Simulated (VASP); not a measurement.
# KLiBr2 (CuAu-ordered zincblende type (invented)) (P-4m2) in VASP: notebook

KLiBr2 (CuAu-ordered zincblende type (invented)) is run at these levels: PBE; tasks: single point, relaxation of cell and atoms, relaxation of the atoms.

Program: VASP 6.6.1. These are calculated values, not measurements. Logs are shortened: lines on timing, memory, paths and dates and some standing lists are left out, and cuts for length are marked.

## 1. The cell of the first run

The structure is tetragonal, space group P-4m2 (No. 115). The conventional cell has a = 4.575 Å, b = 4.575 Å, c = 6.864 Å, α = 90.00°, β = 90.00°, γ = 90.00°. Within 3.4 Å of Li (site symmetry -4m2) lie 4 Br at 2.61 Å. Within 4.1 Å of K (site symmetry -4m2) lie 4 Br at 3.15 Å. Br (site symmetry 2mm) has 2 Li at 2.61 Å and 2 K at 3.15 Å within 3.4 Å.

## 2. Single point, PBE (strain hydro of -0.005, then relaxed in part)

Input file INCAR:

```
PREC     = Accurate       # precision mode
ENCUT    = 520            # plane-wave cutoff, eV
EDIFF    = 1E-6           # SCF threshold, eV
ISMEAR   = 0              # smearing method
SIGMA    = 0.01           # smearing width, eV
LREAL    = F              # projectors in reciprocal space
LASPH    = T              # aspherical terms in the spheres
NELM     = 80             # most SCF steps
ALGO     = Normal         # electronic algorithm
ISIF     = 2              # what is computed and relaxed
LWAVE    = F              # write WAVECAR
LCHARG   = T              # write CHGCAR
GGA      = PE             # functional
LELF     = T              # ELF
LVHAR    = T            
NBANDS   = 21             # bands
```

Input file KPOINTS:

```
regular mesh
0
Gamma
  4 4 4
```

Input file POSCAR:

```
KLiBr2
1.0
    4.5746552811      0.0000000000      0.0000000000
    0.0000000000      4.5746552811      0.0000000000
    0.0000000000      0.0000000000      6.8636715051
Li K Br
1 1 2
Direct
    0.0000000000      0.0000000000      0.0000000000
    0.5000000000      0.5000000000      0.5000000000
    0.0000000000      0.5000000000      0.1844575417
    0.5000000000      0.0000000000      0.8155424583
```

Potentials or basis: VASP PAW PBE potentials, release 64 (Li_sv, K_sv, Br).

Run with:

```console
cat potpaw_PBE.64/Li_sv/POTCAR potpaw_PBE.64/K_sv/POTCAR potpaw_PBE.64/Br/POTCAR > POTCAR
mpirun -np 1 vasp_std > vasp.out
```

OUTCAR:

```text
PREC = Accurate
   ENCUT = 520
   EDIFF = 1E-6
   ISMEAR = 0
   LREAL = F
   LASPH = T
   NELM = 80
   ISIF = 2
   GGA = PE

 ion  position               nearest neighbor table
   1  0.000  0.000  0.000-   3 2.61   4 2.61   3 2.61   4 2.61
   2  0.500  0.500  0.500-   3 3.15   4 3.15   4 3.15   3 3.15
   3  0.000  0.500  0.184-   1 2.61   1 2.61   2 3.15   2 3.15
   4  0.500  0.000  0.816-   1 2.61   1 2.61   2 3.15   2 3.15

  LATTYP: Found a simple tetragonal cell.
 ALAT       =     4.5746552811
 C/A-ratio  =     1.5003691171

  Lattice vectors:

 A1 = (   4.5746552811,   0.0000000000,   0.0000000000)
 A2 = (   0.0000000000,   4.5746552811,   0.0000000000)
 A3 = (   0.0000000000,   0.0000000000,   6.8636715051)

Analysis of symmetry for initial positions (statically):
=====================================================================
 Subroutine PRICEL returns:
 Original cell was already a primitive cell.

 Routine SETGRP: Setting up the symmetry group for a
 simple tetragonal supercell.

 Subroutine GETGRP returns: Found  8 space group operations
 (whereof  8 operations were pure point group operations)
 out of a pool of 16 trial point group operations.

The static configuration has the point symmetry D_2d.

Analysis of symmetry for dynamics (positions and initial velocities):
=====================================================================
 Subroutine PRICEL returns:
 Original cell was already a primitive cell.

 Routine SETGRP: Setting up the symmetry group for a
 simple tetragonal supercell.

 Subroutine GETGRP returns: Found  8 space group operations
 (whereof  8 operations were pure point group operations)
 out of a pool of 16 trial point group operations.

The dynamic configuration has the point symmetry D_2d.

 Subroutine INISYM returns: Found  8 space group operations
 (whereof  8 operations are pure point group operations),
 and found     1 'primitive' translations

----------------------------------------------------------------------------------------

                                     Primitive cell

  volume of cell :     143.6393

  direct lattice vectors                    reciprocal lattice vectors
     4.574655281  0.000000000  0.000000000     0.218595706  0.000000000  0.000000000
     0.000000000  4.574655281  0.000000000     0.000000000  0.218595706  0.000000000
     0.000000000  0.000000000  6.863671505     0.000000000  0.000000000  0.145694618

  length of vectors
     4.574655281  4.574655281  6.863671505     0.218595706  0.218595706  0.145694618

  position of ions in fractional coordinates (direct lattice)
     0.000000000  0.000000000  0.000000000
     0.500000000  0.500000000  0.500000000
     0.000000000  0.500000000  0.184457542
     0.500000000  0.000000000  0.815542458

  ion indices of the primitive-cell ions
   primitive index   ion index
                 1           1
                 2           2
                 3           3
                 4           4

----------------------------------------------------------------------------------------

 KPOINTS: regular mesh

Automatic generation of k-mesh.
 Grid dimensions read from file:
 generate k-points for:    4    4    4

 Generating k-lattice:

  Cartesian coordinates                     Fractional coordinates (reciprocal lattice)
     0.054648926  0.000000000  0.000000000     0.250000000  0.000000000  0.000000000
     0.000000000  0.054648926  0.000000000     0.000000000  0.250000000  0.000000000
     0.000000000  0.000000000  0.036423655     0.000000000  0.000000000  0.250000000

  Length of vectors
     0.054648926  0.054648926  0.036423655

  Shift w.r.t. Gamma in fractional coordinates (k-lattice)
     0.000000000  0.000000000  0.000000000

 Subroutine IBZKPT returns following result:
 ===========================================

 Found     18 irreducible k-points:

 Following reciprocal coordinates:
            Coordinates               Weight
  0.000000  0.000000  0.000000      1.000000
  0.250000  0.000000  0.000000      4.000000
  0.500000  0.000000  0.000000      2.000000
  0.250000  0.250000  0.000000      4.000000
  0.500000  0.250000  0.000000      4.000000
  0.500000  0.500000  0.000000      1.000000
[... 10 lines left out ...]
  0.500000  0.250000  0.500000      4.000000
  0.500000  0.500000  0.500000      1.000000
   k-points           NKPTS =     18   k-points in BZ     NKDIM =     18   number of bands    NBANDS=     21
   number of dos      NEDOS =    301   number of ions     NIONS =      4
   total plane-waves  NPLWV =  69984
   dimension x,y,z NGX =    36 NGY =   36 NGZ =   54
   dimension x,y,z NGXF=    72 NGYF=   72 NGZF=  108
   ions per type =               1   1   2
   NGX,Y,Z   is equivalent  to a cutoff of  13.08, 13.08, 13.08 a.u.
   NGXF,Y,Z  is equivalent  to a cutoff of  26.17, 26.17, 26.16 a.u.
 SYSTEM =  unknown system
   PREC   = accura    normal or accurate (medium, high low for compatibility)
   ISTART =      0    job   : 0-new  1-cont  2-samecut
   ICHARG =      2    charge: 1-file 2-atom 10-const
   ISPIN  =      1    spin polarized calculation?
   LNONCOLLINEAR =      F non collinear calculations
   LSORBIT =      F    spin-orbit coupling
   LASPH  =      T    aspherical Exc in radial PAW
   ENCUT  =  520.0 eV  38.22 Ry    6.18 a.u.   8.51  8.51 12.76*2*pi/ulx,y,z
   NELM   =     80;   NELMIN=  2; NELMDL= -5     # of ELM steps
   EDIFF  = 0.1E-05   stopping-criterion for ELM
   LREAL  =      F    real-space projection
   EDIFFG = 0.1E-04   stopping-criterion for IOM
   NSW    =      0    number of steps for IOM
   IBRION =     -1    ionic relax: 0-MD 1-quasi-New 2-CG
   NFREE  =      0    steps in history (QN), initial steepest desc. (CG)
   ISIF   =      2    stress and relaxation
   ISYM   =      2    0-nonsym 1-usesym 2-fastsym
   POTIM  = 0.5000    time-step for ionic-motion
   TEBEG  =    0.0;   TEEND  =   0.0 temperature during run
   PSTRESS=    0.0 pullay stress
   NELECT =      26.0000    total number of electrons
   NUPDOWN=      -1.0000    fix difference up-down
   EMIN   =  10.00;   EMAX   =-10.00  energy-range for DOS
   EFERMI =   0.00;   METHOD = LEGACY
   ISMEAR =     0;   SIGMA  =   0.01  broadening in eV -4-tet -1-fermi 0-gaus
   EFERMI_NEDOS =   21; number of points for ismear=-14 and -15
   IALGO  =     38    algorithm
   IMIX   =      4    mixing-type and parameters
     AMIX     =   0.40;   BMIX     =  1.00
     AMIX_MAG =   1.60;   BMIX_MAG =  1.00
  volume/ion in A,a.u.               =      35.91       242.33
  Fermi-wavevector in a.u.,A,eV,Ry     =   0.926065  1.750009 11.668311  0.857597
  Thomas-Fermi vector in A             =   2.051987
   LORBIT       =      0    0 simple, 1 ext, 2 COOP (PROOUT), +10 PAW based schemes
   GGA     = PE    functional components
   LHFCALC =     F    Hartree Fock is set to
   AEXX    =    0.0000 exact exchange contribution
   IVDW    =     0    specifies the selected vdW correction
   LEPSILON=     F    determine dielectric tensor
   LRPA    =     F    only Hartree local field effects (RPA)
 non-spin polarized calculation
 Gauss-broadening in eV      SIGMA  =   0.01
  energy-cutoff  :      520.00
  volume of cell :      143.64
 maximum number of plane-waves:      3889
 NGX is ok and might be reduce to    36
   NGX = 17   NGY = 17   NGZ = 25

 number of electron      26.0000010 magnetization

 Free energy of the ion-electron system (eV)
  ---------------------------------------------------
  ext. energy  EPLUGINS =         0.00000000
  ---------------------------------------------------
  free energy    TOTEN  =       -12.57229278 eV

  energy without entropy =      -12.57229278  energy(sigma->0) =      -12.57229278

 E-fermi :  -2.0025     XC(G=0):  -6.6786

 val. band max:       -2.0953156630   @ k =   0.0000   0.0000   0.5000
 cond. band min:       2.0229041564   @ k =   0.0000   0.0000   0.0000
 fundamental gap:      4.1182198194
 Fermi energy:        -2.0025247504

 k-point     1 :       0.0000    0.0000    0.0000
  band No.  band energies     occupation
      1     -46.0920      2.00000
      2     -30.2065      2.00000
      3     -14.5660      2.00000
      4     -14.5504      2.00000
      5     -13.7284      2.00000
      6     -13.7284      2.00000
[... 13 lines left out ...]
     20       7.3662      0.00000
     21       7.4334      0.00000

 k-point     2 :       0.2500    0.0000    0.0000
  band No.  band energies     occupation
      1     -46.0919      2.00000
      2     -30.2054      2.00000
      3     -14.5615      2.00000
      4     -14.5432      2.00000
      5     -13.7261      2.00000
      6     -13.6994      2.00000
[... 13 lines left out ...]
     20       7.0724      0.00000
     21       7.1509      0.00000

 k-point     3 :       0.5000    0.0000    0.0000
  band No.  band energies     occupation
      1     -46.0919      2.00000
      2     -30.2042      2.00000
      3     -14.5651      2.00000
      4     -14.5304      2.00000
      5     -13.7238      2.00000
      6     -13.6216      2.00000
[... 13 lines left out ...]
     20       6.7896      0.00000
     21       7.1981      0.00000
[... 313 lines left out ...]
 k-point    17 :       0.5000    0.2500    0.5000
  band No.  band energies     occupation
      1     -46.0919      2.00000
      2     -30.2031      2.00000
      3     -14.5492      2.00000
      4     -14.5350      2.00000
      5     -13.7185      2.00000
      6     -13.6224      2.00000
[... 13 lines left out ...]
     20       7.2219      0.00000
     21       7.5983      0.00000

 k-point    18 :       0.5000    0.5000    0.5000
  band No.  band energies     occupation
      1     -46.0918      2.00000
      2     -30.2019      2.00000
      3     -14.5364      2.00000
      4     -14.5364      2.00000
      5     -13.6749      2.00000
      6     -13.6187      2.00000
[... 13 lines left out ...]
     20       7.3672      0.00000
     21       7.5127      0.00000

------------------------ aborting loop because EDIFF is reached ----------------------------------------

  FORCE on cell =-STRESS in cart. coord.  units (eV):
  Direction    XX          YY          ZZ          XY          YZ          ZX
  --------------------------------------------------------------------------------------
  -------------------------------------------------------------------------------------
  Total        0.1861337      0.1861337      0.2121608      0.0000000      0.0000000      0.0000000
  in kB        2.0761676      2.0761676      2.3664786      0.0000000      0.0000000      0.0000000
  external PRESSURE =       2.1729379 kB  Pullay stress =       0.0000000 kB

 VOLUME and BASIS-vectors are now :
 -----------------------------------------------------------------------------
  energy-cutoff  :      520.00
  volume of cell :      143.64
      direct lattice vectors                 reciprocal lattice vectors
     4.574655281  0.000000000  0.000000000     0.218595706  0.000000000  0.000000000
     0.000000000  4.574655281  0.000000000     0.000000000  0.218595706  0.000000000
     0.000000000  0.000000000  6.863671505     0.000000000  0.000000000  0.145694618

 POSITION                                       TOTAL-FORCE (eV/Angst)
 -----------------------------------------------------------------------------------
      0.00000      0.00000      0.00000        -0.000000     -0.000000      0.000000
      2.28733      2.28733      3.43184        -0.000000      0.000000      0.000000
      0.00000      2.28733      1.26606        -0.000000     -0.000000     -0.006386
      2.28733      0.00000      5.59762         0.000000     -0.000000      0.006386
 -----------------------------------------------------------------------------------
    total drift:                                0.000000      0.000000      0.000000

  FREE ENERGIE OF THE ION-ELECTRON SYSTEM (eV)
  ---------------------------------------------------
  free  energy   TOTEN  =       -12.5722927819 eV

  energy  without entropy=      -12.5722927819  energy(sigma->0) =      -12.57229278
```

Wall time 32 s (1 thread of Intel Xeon Platinum 8488C (Sapphire Rapids), shared host); peak memory 0.27 GiB.

Results:

```
Free energy            : -12.5723 eV
Largest force          : 0.006 eV/Å
Band gap on the k mesh : 4.12 eV (least direct gap 4.15 eV)
```

Forces in eV/Å, atoms in the order of the input:
```
Li   0.000  0.000  0.000
K    0.000  0.000  0.000
Br   0.000  0.000 -0.006
Br   0.000  0.000  0.006
```

Caveat: the cell differs from its parent crystal (strain hydro of -0.005, then relaxed in part); the cutoff is under 1.25 times the usual one of these potentials, so pressure, stress and relaxed cells hold a basis-set (Pulay) error. A k mesh can miss the band edges.

## 3. Single point, PBE

This run uses another cell than the first one, of 36.45 Å³/atom.

Input file INCAR:

```
PREC     = Accurate       # precision mode
ENCUT    = 520            # plane-wave cutoff, eV
EDIFF    = 1E-6           # SCF threshold, eV
ISMEAR   = 0              # smearing method
SIGMA    = 0.1            # smearing width, eV
LREAL    = F              # projectors in reciprocal space
LASPH    = T              # aspherical terms in the spheres
NELM     = 100            # most SCF steps
ALGO     = Normal         # electronic algorithm
ISIF     = 2              # what is computed and relaxed
LWAVE    = F              # write WAVECAR
LCHARG   = F              # write CHGCAR
GGA      = PE             # functional
NBANDS   = 21             # bands
```

KPOINTS is that of step 2.

Input file POSCAR:

```
KLiBr2
1.0
    4.6428886173      0.0000000000      0.0000000000
    0.0000000000      4.6428886173      0.0000000000
    0.0000000000      0.0000000000      6.7630485606
Li K Br
1 1 2
Direct
    0.0000000000      0.0000000000      0.0000000000
    0.5000000000      0.5000000000      0.5000000000
    0.0000000000      0.5000000000      0.1815503124
    0.5000000000      0.0000000000      0.8184496876
```

Potentials or basis: VASP PAW PBE potentials, release 64 (Li_sv, K_sv, Br).

Run with:

```console
cat potpaw_PBE.64/Li_sv/POTCAR potpaw_PBE.64/K_sv/POTCAR potpaw_PBE.64/Br/POTCAR > POTCAR
mpirun -np 1 vasp_std > vasp.out
```

OUTCAR:

```text
PREC = Accurate
   ENCUT = 520
   EDIFF = 1E-6
   ISMEAR = 0
   LREAL = F
   LASPH = T
   NELM = 100
   ISIF = 2
   GGA = PE

 ion  position               nearest neighbor table
   1  0.000  0.000  0.000-   3 2.63   4 2.63   3 2.63   4 2.63
   2  0.500  0.500  0.500-   3 3.17   4 3.17   4 3.17   3 3.17
   3  0.000  0.500  0.182-   1 2.63   1 2.63   2 3.17   2 3.17
   4  0.500  0.000  0.818-   1 2.63   1 2.63   2 3.17   2 3.17

  LATTYP: Found a simple tetragonal cell.
[... 623 lines left out ...]
  Direction    XX          YY          ZZ          XY          YZ          ZX
  --------------------------------------------------------------------------------------
  -------------------------------------------------------------------------------------
  Total        0.0042960      0.0042960      0.0654078      0.0000000      0.0000000     -0.0000000
  in kB        0.0472127      0.0472127      0.7188213      0.0000000      0.0000000     -0.0000000
  external PRESSURE =       0.2710822 kB  Pullay stress =       0.0000000 kB

 VOLUME and BASIS-vectors are now :
 -----------------------------------------------------------------------------
  energy-cutoff  :      520.00
  volume of cell :      145.79
      direct lattice vectors                 reciprocal lattice vectors
     4.642888617  0.000000000  0.000000000     0.215383155  0.000000000  0.000000000
     0.000000000  4.642888617  0.000000000     0.000000000  0.215383155  0.000000000
     0.000000000  0.000000000  6.763048561     0.000000000  0.000000000  0.147862313

 POSITION                                       TOTAL-FORCE (eV/Angst)
 -----------------------------------------------------------------------------------
      0.00000      0.00000      0.00000         0.000000      0.000000      0.000000
      2.32144      2.32144      3.38152         0.000000     -0.000000      0.000000
      0.00000      2.32144      1.22783        -0.000000      0.000000      0.016782
      2.32144      0.00000      5.53521        -0.000000      0.000000     -0.016782
 -----------------------------------------------------------------------------------
    total drift:                                0.000000      0.000000      0.000000

  FREE ENERGIE OF THE ION-ELECTRON SYSTEM (eV)
  ---------------------------------------------------
  free  energy   TOTEN  =       -12.5731002846 eV

  energy  without entropy=      -12.5731002846  energy(sigma->0) =      -12.57310028
```

Run time: 29 s. Hardware: 1 thread of Intel Xeon Platinum 8488C (Sapphire Rapids), shared host; peak memory 0.26 GiB.

What came out:

```yaml
Free_energy: -12.5731 eV
Largest_force: 0.017 eV/Å
Band_gap_on_the_k_mesh: 4.11 eV (least direct gap 4.14 eV)
```

Forces on the atoms (eV/Å):
```
Li   0.000  0.000  0.000
K    0.000  0.000  0.000
Br   0.000  0.000  0.017
Br   0.000  0.000 -0.017
```

Levels at points of the mesh, in eV from the valence-band top:
| k point | band 9 | band 10 | band 11 | band 12 | band 13 | band 14 | band 15 | band 16 | band 17 | band 18 |
| --- | --- | --- | --- | --- | --- | --- | --- | --- | --- | --- |
| (0.00, 0.00, 0.00) | -0.78 | -0.78 | -0.22 | -0.03 | -0.03 | 4.11 | 5.58 | 7.20 | 8.45 | 8.84 |
| (0.50, 0.00, 0.00) | -1.03 | -0.60 | -0.33 | -0.29 | -0.10 | 6.28 | 6.31 | 6.89 | 7.83 | 8.53 |
| (0.50, 0.50, 0.00) | -1.04 | -0.69 | -0.57 | -0.57 | -0.02 | 6.08 | 6.08 | 6.40 | 8.80 | 9.74 |
| (0.00, 0.00, 0.50) | -0.81 | -0.81 | -0.58 | 0.00 | 0.00 | 5.24 | 5.75 | 6.89 | 8.01 | 8.37 |
| (0.50, 0.00, 0.50) | -1.22 | -0.60 | -0.26 | -0.11 | -0.06 | 5.92 | 6.68 | 7.57 | 7.66 | 7.72 |
| (0.50, 0.50, 0.50) | -0.83 | -0.81 | -0.58 | -0.58 | -0.27 | 6.47 | 6.47 | 6.65 | 8.83 | 8.83 |

Caveat: the cutoff is under 1.25 times the usual one of these potentials, so pressure, stress and relaxed cells hold a basis-set (Pulay) error. A k mesh can miss the band edges.

(Continued in part 2 of 2.)
